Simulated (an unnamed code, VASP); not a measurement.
# GaCu2PCl2: VASP beside the unnamed code, part 2 of 3

Aim: how closely do two programs agree when they are given the same cell, functional and k mesh? The cell is generated by rule, not measured, and may not be a known phase. The cell is taken from a series of runs on this material, whose earlier steps may have relaxed, scaled, displaced or heated it; both programs get it as it stands.

VASP 6.6.1 and the unnamed code.

So far: The starting structure; VASP: relaxation of cell and atoms, PBEsol, pair 1.

## 3. The unnamed code: relaxation of cell and atoms, PBEsol, pair 1

Level of this step: the unnamed code beside VASP: Kohn-Sham DFT, plane waves, PBEsol (unnamed code).

The unnamed code runs on its default PAW (the set named soft_2) files.

The same cell, functional, mesh and smearing now go to the unnamed code, which takes its cutoff from its data sets.

The input, input.yaml:

```yaml
crystal:
  lattice:
    - [2.71167, 2.71167, 0.0]
    - [-2.71167, 2.71167, 0.0]
    - [2.71167, 0.0, 8.135]
  atoms:
    - { symbol: Cl, position: [0.75, 0.75, 0.5] }
    - { symbol: Cl, position: [0.083333, 0.416667, 0.833333] }
    - { symbol: Cu, position: [0.333333, 0.666667, 0.333333] }
    - { symbol: Cu, position: [0.666667, 0.333333, 0.666667] }
    - { symbol: Ga, position: [0.0, 0.0, 0.0] }
    - { symbol: P, position: [0.416667, 0.083333, 0.166667] }
kpoints:
  mp_grid: { grid: [6, 6, 6] }
hamiltonian:
  xc: pbesol
scf:
  occupations: { method: gaussian, width: 0.1 }
output:
  forces: true
  stress: true
  eigenvalues: true
relax:
  adjacent_minimum: "off"
  f_tol: 0.05
  max_steps: 80
  cell: { stress_tol: 0.5 }
```

The run is started by

```console
$ dft run input.yaml --threads 8 --pin off --max-ram 14336MiB --backend cpu --events-out ev --progress --plain --runs-dir out
```

Numbers of over 12 decimals in the logs are rounded to 6 here.

What it wrote:

```text
Warning: the atoms were moved onto the symmetric positions of the space group found under crystal.symmetry.tolerance 1.0e-5 (fractional; no operation is sought that the atoms, as they stand in a round, miss by more than twice it, and no atom is moved by as much as it), and the run uses the moved positions. Before a round's move an operation carried an atom to 5.42e-6 Å from where it should land, the largest such dist [...]
The last accepted step is kept in <dir> (removed where the run ends without a failure and the disk answers)
Engine: dft, aarch64-unknown-linux-gnu
Pseudopotentials: kind: paw
Pseudopotential: Cl, paw, valence charge 7, recommended cutoff 420 eV (normal), Cl.paw
Pseudopotential: Cu, paw, valence charge 19, recommended cutoff 420 eV (normal), Cu.paw
Pseudopotential: Ga, paw, valence charge 13, recommended cutoff 420 eV (normal), Ga.paw
Pseudopotential: P, paw, valence charge 5, recommended cutoff 420 eV (normal), P.paw
Functional definition: PBEsol
  exchange = pbesol_x
  correlation = pbesol_c
Crystal: 6 atoms, lattice volume = 119.636 Å³
Basis set: ecut = 420 eV, 2343 PW (Γ), exchange–correlation on 54×54×120 points (8 copies of the dense FFT grid, shifted against one another)
Bands: 42, of which v1, the nominal top of the filled ones, is band 35 counted from 1 (34 counted from 0)
Symmetry: 4 space group operations
Space group: Imm2 (ITA 44), of the structure as read, at distance tolerance 4.9e-5 Å
k-points: 46 of 216 (time reversal used)
Non-local potential: Cl, projectors of the file, l = 0: 2, l = 1: 2, l = 2: 2
Non-local potential: Cu, projectors of the file, l = 0: 3, l = 1: 2, l = 2: 3, l = 3: 1
Non-local potential: Ga, projectors of the file, l = 0: 2, l = 1: 2, l = 2: 3, l = 3: 1
Non-local potential: P, projectors of the file, l = 0: 2, l = 1: 2, l = 2: 2
PAW form: soft (Blöchl's): semilocal exchange-correlation on the pseudo side does not see the compensation charge
PAW frozen core: Cl, regenerated for the run's functional, and the local potential with it (the file was generated under x = pbe(κ = 0.804, μ = 0.219515), c = pbe(β = 0.066725))
PAW frozen core: Cu, regenerated for the run's functional, and the local potential with it (the file was generated under x = pbe(κ = 0.804, μ = 0.219515), c = pbe(β = 0.066725))
PAW frozen core: Ga, regenerated for the run's functional, and the local potential with it (the file was generated under x = pbe(κ = 0.804, μ = 0.219515), c = pbe(β = 0.066725))
PAW frozen core: P, regenerated for the run's functional, and the local potential with it (the file was generated under x = pbe(κ = 0.804, μ = 0.219515), c = pbe(β = 0.066725))
PAW one-centre angular grid: Cl, 110 points (default); XC on 64 Gauss nodes
PAW one-centre angular grid: Cu, 590 points (default); XC on 64 Gauss nodes
PAW one-centre angular grid: Ga, 590 points (default); XC on 64 Gauss nodes
PAW one-centre angular grid: P, 110 points (default); XC on 64 Gauss nodes
Initial density: superposition of atomic densities (neutral atoms: chi_scale 0, normalization atom), corrected by the library's trained network
Initial wavefunctions: pseudopotential atomic-orbital guess
Functional: x = pbesol(κ = 0.804, μ = 0.123457), c = pbesol(β = 0.046)
SCF iter   1: F=—  HF=-19783.640873 eV  |F-HF|=—  |Δ(HF+E_count)|=         —  Δρ=1.08e-2  dr2=1.12e-1  ethr=1.77e-3  ⟨swp⟩=6.7  Hψ=7903  notcnv=0  defer=2
preconditioner: auto → LDOS  [metal: Δε(μ)=0.032 eV  Ē_g=10.622 eV  σ=0.100 eV  W_gap=0.18  n_scr=34 (ndim 8)  ℏωp=24.9 eV  f_vac=0.073  D(μ)=1.37/eV (n_scr^D=2)  β→1.0]
SCF iter   2: F=—  HF=-19783.718244 eV  |F-HF|=—  |Δ(HF+E_count)|=   7.74e-2  Δρ=2.32e-2  dr2=3.78e-1  ethr=1.60e-4  ⟨swp⟩=2.1  Hψ=4143  notcnv=0  defer=92
SCF iter   3: F=—  HF=-19783.638126 eV  |F-HF|=—  |Δ(HF+E_count)|=   8.01e-2  Δρ=1.08e-2  dr2=9.27e-2  ethr=1.60e-4  ⟨swp⟩=2.3  Hψ=3669  notcnv=0  defer=92
SCF iter   4: F=—  HF=-19783.616857 eV  |F-HF|=—  |Δ(HF+E_count)|=   2.13e-2  Δρ=2.54e-3  dr2=5.01e-3  ethr=1.32e-4  ⟨swp⟩=2.0  Hψ=2918  notcnv=0  defer=33
[...]
SCF iter   6: F=—  HF=-19784.200887 eV  |F-HF|=—  |Δ(HF+E_count)|=   5.69e-7  Δρ=6.03e-5  dr2=3.62e-6  ethr=9.43e-9  ⟨swp⟩=2.0  Hψ=3494  notcnv=0
SCF iter   7: F=-19784.200887 eV  HF=-19784.200887 eV  |F-HF|=1.31e-7  |Δ(HF+E_count)|=   5.66e-7  Δρ=1.94e-5  dr2=5.56e-7  ethr=8.57e-10  ⟨swp⟩=5.2  Hψ=10335  notcnv=0
SCF 5 converged in 7 iterations: F = -19784.200887 eV  dr2 = 5.56e-7
relax step   5: F+E_penalty+E_count = -19784.20088668 eV  Δ(F+E_penalty+E_count) = -4.038e-3 eV  max|allowed force component| = 5.145e-2 eV/Å  Δτ_max = 0.0246 Å  P = -0.068 GPa  Ω = 118.656 Å³  energy of the carried Pulay correction = +2.662e-4 eV  (7 SCF iters, dr2 threshold 6.00e-7 eV, accepted)
[...]
relax step   6: F+E_penalty+E_count = -19784.20199712 eV  Δ(F+E_penalty+E_count) = -1.110e-3 eV  max|allowed force component| = 1.415e-2 eV/Å  Δτ_max = 0.0139 Å  P = +0.023 GPa  Ω = 118.429 Å³  energy of the carried Pulay correction = +3.279e-4 eV  (8 SCF iters, dr2 threshold 1.65e-7 eV, accepted)
[...]
relax step   7: F+E_penalty+E_count = -19784.20193894 eV  Δ(F+E_penalty+E_count) = +5.818e-5 eV  max|allowed force component| = 1.419e-2 eV/Å  Δτ_max = 0.0000 Å  P = +0.026 GPa  Ω = 118.429 Å³  stress off target by 4.97e-2 GPa  SCF on the basis re-selected at this cell (its energy is not comparable with the rows above)  (7 SCF iters)
basis re-selected at this cell: Δ(F+E_penalty+E_count) = +5.818e-5 eV, ΔP = +0.003 GPa vs the last step (what re-selecting the basis moved, of the pressure what is left beyond the Pulay correction that the steps carried, after the strain that the cell walked since its last selection, with what the two solves' SCF thresholds leave and, on support functions, any second-order correction that the steps lacked; it is no m [...]
SCF converged after 7 iterations
Free energy (F): -19784.201939 eV
Harris-Foulkes:  -19784.201939 eV  (|F-HF|=2.84e-8)
Internal energy: -19784.200308 eV  (E = F + TS)
E sigma→0 (E₀):  -19784.201123 eV
Entropy (-TS):   -0.001631 eV (-0.272 meV/atom)
Fermi energy:    7.719867 eV
--- Per-component energies (eV) ---
  E_band       = -1113.438473
  E_kinetic    = 1108.514966
  E_local      = -14191.899962  (includes V_loc(G=0)·N_el)
  E_nonlocal   = 1323.293495
  E_hartree    = 6289.671161
  E_xc         = -515.620850
  E_vxc        = -587.136179  (∫ρ·V_xc dr)
  E_paw        = -7057.857217  (= ΣΔE_a)
  E_vpaw       = -1345.551030  (= ΣTr[D̂ρ^β])
  E_aug_tail   = 0.000540  (compensation charges beyond the density's cutoff)
  E_ewald      = -6741.780784
  E_core_change = 1.478342  (= ΣΔE_core)
  E_smearing   = -0.001631  (= −TS)
  E_closure    = 0.000000  (closes the sum)
  Σ components = -19784.201939   (vs F -19784.201939, Δ=0.00e0)
--- Forces (eV/Å), atoms counted from 1 ---
  atom   1  Cl     0.00000000     0.00000000    -0.00529146
  atom   2  Cl     0.00000000     0.00000000     0.00146946
  atom   3  Cu    -0.00000000     0.00000000    -0.00387600
  atom   4  Cu    -0.00000000     0.00000000    -0.00186968
  atom   5  Ga     0.00000000     0.00000000    -0.00461479
  atom   6  P      0.00000000    -0.00000000     0.01419142
  max |Σ_I F_I| component: 8.94e-6 eV/Å
--- Stress (GPa, compression-positive) ---
        0.023741       0.025966      -0.000000
        0.025966       0.023741       0.000000
       -0.000000       0.000000       0.029451
  P = ⅓ Tr σ = 0.0256 GPa (0.256 kbar)
--- Band table (eV; the first three rows and the last of 46) ---
  k-point 0: bands = [... 31 lower, 6.4532, 6.8820, 7.0383, 7.4687, 7.8133, 9.4032, 10.3878, 10.6499, ... 3 higher]
  k-point 1: bands = [... 31 lower, 6.4823, 6.8433, 6.8867, 7.4243, 8.0845, 9.4169, 10.2624, 10.8104, ... 3 higher]
  k-point 2: bands = [... 31 lower, 6.5494, 6.7202, 6.7447, 7.3274, 8.5162, 9.4528, 10.1264, 11.0349, ... 3 higher]
  k-point 45: bands = [... 31 lower, 5.7691, 5.8927, 6.1005, 6.3140, 8.9033, 9.2333, 11.1208, 11.8209, ... 3 higher]
--- Relaxed structure (6 steps of the walk, 6 accepted, 1 SCFs on fresh bases) ---
  F+E_penalty+E_count = -19784.20193894 eV   max|allowed force component| = 1.419e-2 eV/Å   (the final SCF, on the basis selected at the relaxed cell)
  cell:  # Å, volume = 118.4295 Å³
    - [2.715618, 2.715618, 0]
    - [-2.842176, 2.842176, 0]
    - [2.778897, -0.063279, 7.672028]
  atoms:
    - { symbol: Cl, position: [0.744839, 0.755161, 0.510323] }
    - { symbol: Cl, position: [0.088588, 0.411412, 0.822825] }
    - { symbol: Cu, position: [0.349108, 0.650892, 0.301784] }
    - { symbol: Cu, position: [0.676753, 0.323247, 0.646494] }
    - { symbol: Ga, position: [-0.015864, 0.015864, 0.031729] }
    - { symbol: P, position: [0.406577, 0.093423, 0.186846] }
```

Elapsed: 25 s, on 8 threads of Arm Neoverse V2, shared host; peak memory 0.67 GiB.

The column dr2 measures how far the density is from self-consistency, as an energy; F and HF (Harris–Foulkes) agree once it is small.

## 4. Comparison

Known differences besides the potentials themselves: the data sets hold 70 valence electrons in the unnamed code (on its default PAW (the set named soft_2) files) and 54 in VASP; the cutoff is 420 eV in the unnamed code and 600 eV in VASP; the unnamed code makes its cores anew for this functional, VASP keeps those of its PBE data sets; the unnamed code adds a Pulay correction to the stress that steers its cell, VASP none. Total energies have different zeros and are not compared.

Compared:

```csv
quantity,unnamed code,VASP,difference
volume (Å³),118.43,118.73,-0.26 %
"edge a after relaxation, in the typed setting (Å)",3.841,3.841,-0.01 %
"edge b after relaxation, in the typed setting (Å)",4.019,4.024,-0.11 %
"edge c after relaxation, in the typed setting (Å)",8.160,8.170,-0.12 %
```

## 5. VASP: relaxation of cell and atoms, PBEsol, pair 2

The relaxed volume is the usual yardstick between codes: in a stiff, nearly cubic crystal its relative difference is about their pressure difference at one cell divided by the bulk modulus.

The input, INCAR:

```
SYSTEM = GaCu2PCl2
PREC = Accurate
ENCUT = 600
EDIFF = 1E-07
NELM = 120
ISMEAR = 0
SIGMA = 0.01
LREAL = .FALSE.
ALGO = Normal
GGA = PS
NBANDS = 33
LASPH = .TRUE.
LORBIT = 11
LWAVE = .FALSE.
LCHARG = .FALSE.
ISIF = 3
IBRION = 2
NSW = 80
EDIFFG = -0.005
GGA_COMPAT = .FALSE.
NELMIN = 4
EFERMI = MIDGAP
KPAR = 2
```

The input, POSCAR:

```
GaCu2PCl2
1.0
    2.7156180000      2.7156180000      0.0000000000
   -2.8421760000      2.8421760000      0.0000000000
    2.7788970000     -0.0632790000      7.6720280000
Cl Cu Ga P
2 2 1 1
Direct
    0.7448385876      0.7551614124      0.5103228247
    0.0885875286      0.4114124714      0.8228249428
    0.3491079542      0.6508920458      0.3017840915
    0.6767531349      0.3232468651      0.6464937302
    0.9841355506      0.0158644494      0.0317288988
    0.4065772440      0.0934227560      0.1868455120
```

The input, KPOINTS:

```
Automatic mesh
0
Gamma
8 8 8
0 0 0
```

The projector-augmented-wave data sets are Cl, Cu, Ga_d and P (PBE family, release 64).

The run is started by

```console
$ mpirun -np 2 vasp_std
```

What it wrote:

```text
[banner, memory and clock lines left out]
running    2 mpi-ranks, on    1 nodes
[...]
[... a notice as in an earlier step ...]

 LDA part: xc-table for (Slater+PW92), standard interpolation
 POSCAR, INCAR and KPOINTS ok, starting setup
[...]
entering main loop
       N       E                     dE             d eps       ncg     rms          rms(c)
DAV:   1     0.531677357050E+03    0.53168E+03   -0.25942E+04  6278   0.244E+03
DAV:   2     0.660892071973E+02   -0.46559E+03   -0.45266E+03  6398   0.534E+02
DAV:   3    -0.201186860581E+02   -0.86208E+02   -0.84512E+02  9215   0.211E+02
DAV:   4    -0.254704948118E+02   -0.53518E+01   -0.53078E+01  9246   0.518E+01
[...]
DAV:  17    -0.235614728030E+02    0.10298E-05   -0.40270E-06  7933   0.425E-02    0.322E-03
DAV:  18    -0.235614727975E+02    0.54497E-08   -0.10994E-06  9452   0.133E-02    0.997E-04
DAV:  19    -0.235614728079E+02   -0.10356E-07   -0.35817E-08  4095   0.356E-03
   1 F= -.23561473E+02 E0= -.23561473E+02  d E =-.235615E+02
[... from here on, the cycles between the ionic steps are left out ...]
   2 F= -.23561746E+02 E0= -.23561746E+02  d E =-.273040E-03
   3 F= -.23561747E+02 E0= -.23561747E+02  d E =-.274673E-03
   4 F= -.23561787E+02 E0= -.23561787E+02  d E =-.398332E-04
   5 F= -.23561818E+02 E0= -.23561818E+02  d E =-.704886E-04
   6 F= -.23561821E+02 E0= -.23561821E+02  d E =-.737646E-04
   7 F= -.23561838E+02 E0= -.23561838E+02  d E =-.167475E-04
 trial-energy change:   -0.000017  1 .order   -0.000016   -0.000027   -0.000004
 step:   1.5741(harm=  1.6343)  dis= 0.00091  next Energy=   -23.561838 (dE=-0.170E-04)
 reached required accuracy - stopping structural energy minimisation
```

From OUTCAR (step 5):

```text
  Total        0.0010797      0.0010797      0.0064702     -0.0167294      0.0000000      0.0000000
  in kB        0.0145635      0.0145635      0.0872702     -0.2256470      0.0000000      0.0000000
  external PRESSURE =       0.0387990 kB  Pullay stress =       0.0000000 kB

 POSITION                                       TOTAL-FORCE (eV/Angst)
 -----------------------------------------------------------------------------------
      1.29512      4.14071      3.91740         0.000000      0.000000     -0.000531
      1.35896      1.35896      6.32129        -0.000000     -0.000000      0.003063
     -0.06384      2.78175      2.31459        -0.000000      0.000000      0.000097
      2.71791      2.71791      4.96210         0.000000      0.000000     -0.003874
      2.71791      2.71791      0.24900        -0.000000      0.000000     -0.000093
      1.35896      1.35896      1.43390        -0.000000     -0.000000      0.001338
 -----------------------------------------------------------------------------------
    total drift:                               -0.000112      0.000340     -0.000130

  FREE ENERGIE OF THE ION-ELECTRON SYSTEM (eV)
  ---------------------------------------------------
  free  energy   TOTEN  =       -23.5618379931 eV

  energy  without entropy=      -23.5618379931  energy(sigma->0) =      -23.56183799

[... 1 part as in an earlier step ...]

[... 3 further parts left out ...]
[key lines of the parts left out:]
E-fermi :   4.5141
```

## 6. The unnamed code: relaxation of cell and atoms, PBEsol, pair 2

The same cell, functional, mesh and smearing now go to the unnamed code, which takes its cutoff from its data sets.

The cell is taken from a series of runs on this material, whose earlier steps may have relaxed, scaled, displaced or heated it; both programs get it as it stands.

The input, input.yaml:

```yaml
crystal:
  lattice:
    - [2.7156183253, 2.7156183253, 0.0]
    - [-2.8421760911, 2.8421760911, 0.0]
    - [2.7788972082, -0.0632788829, 7.6720279985]
  atoms:
    - { symbol: Cl, position: [0.7448386137, 0.7551613863, 0.5103227727] }
    - { symbol: Cl, position: [0.0885875528, 0.4114124472, 0.8228248944] }
    - { symbol: Cu, position: [0.3491079236, 0.6508920764, 0.3017841529] }
    - { symbol: Cu, position: [0.6767531137, 0.3232468863, 0.6464937726] }
    - { symbol: Ga, position: [-0.0158644433, 0.0158644433, 0.0317288867] }
    - { symbol: P, position: [0.4065772396, 0.0934227604, 0.1868455208] }
kpoints:
  mp_grid: { grid: [8, 8, 8] }
hamiltonian:
  xc: pbesol
scf:
  occupations: { method: gaussian, width: 0.01 }
output:
  forces: true
  stress: true
  eigenvalues: true
relax:
  adjacent_minimum: "off"
  f_tol: 0.005
  max_steps: 80
  cell: { stress_tol: 0.05 }
```

The run is started by

```console
$ dft run input.yaml --threads 8 --pin off --max-ram 14336MiB --backend cpu --events-out ev --progress --plain --runs-dir out
```

What it wrote:

```text
[...]
Crystal: 6 atoms, lattice volume = 118.429 Å³
Basis set: ecut = 420 eV, 2341 PW (Γ), exchange–correlation on 54×54×120 points (8 copies of the dense FFT grid, shifted against one another)
Bands: 42, of which v1, the nominal top of the filled ones, is band 35 counted from 1 (34 counted from 0)
Symmetry: 4 space group operations
[...]
k-points: 95 of 512 (time reversal used)
[...]
- [2.716118, 2.716118, 0]
    - [-2.842922, 2.842922, 0]
    - [2.779520, -0.063402, 7.671050]
  atoms:
    - { symbol: Cl, position: [0.744982, 0.755018, 0.510036] }
    - { symbol: Cl, position: [0.088617, 0.411383, 0.822767] }
    - { symbol: Cu, position: [0.349164, 0.650836, 0.301673] }
    - { symbol: Cu, position: [0.676879, 0.323121, 0.646243] }
    - { symbol: Ga, position: [-0.016025, 0.016025, 0.032050] }
    - { symbol: P, position: [0.406385, 0.093615, 0.187231] }
[key lines of the parts left out:]
SCF converged after 7 iterations
Free energy (F): -19784.206470 eV
Fermi energy:    7.704814 eV
P = ⅓ Tr σ = 0.0019 GPa (0.019 kbar)
```

The job ended after 26 s (8 threads of Arm Neoverse V2, shared host; peak memory 0.79 GiB).

## 7. Comparison

What differs besides the data sets and the points named for the pairs above, as far as they apply: the data sets hold 70 valence electrons in the unnamed code (on its default PAW (the set named soft_2) files) and 54 in VASP. Total energies have different zeros and are not compared.

Compared:

```csv
quantity,unnamed code,VASP,difference
volume (Å³),118.47,118.78,-0.27 %
"edge a after relaxation, in the typed setting (Å)",3.841,3.844,-0.07 %
"edge b after relaxation, in the typed setting (Å)",4.021,4.024,-0.09 %
"edge c after relaxation, in the typed setting (Å)",8.159,8.168,-0.11 %
```

(Part 2 of 3 ends here.)

[Lines on the potential files, build, host, timing and source positions are cut from VASP's logs without a mark.]

[Logs are printed without paths, hosts, clocks, repeated set-up lines and the standing remarks that a program may print on its own settings, such as how far it seeks lower states.]

[Hosts, paths, dates, database ids (printed as entryN), source tags and the programs' standing remarks are cut or masked in the printed files.]

[VASP runs that did not converge can be left out without a line of their own.]
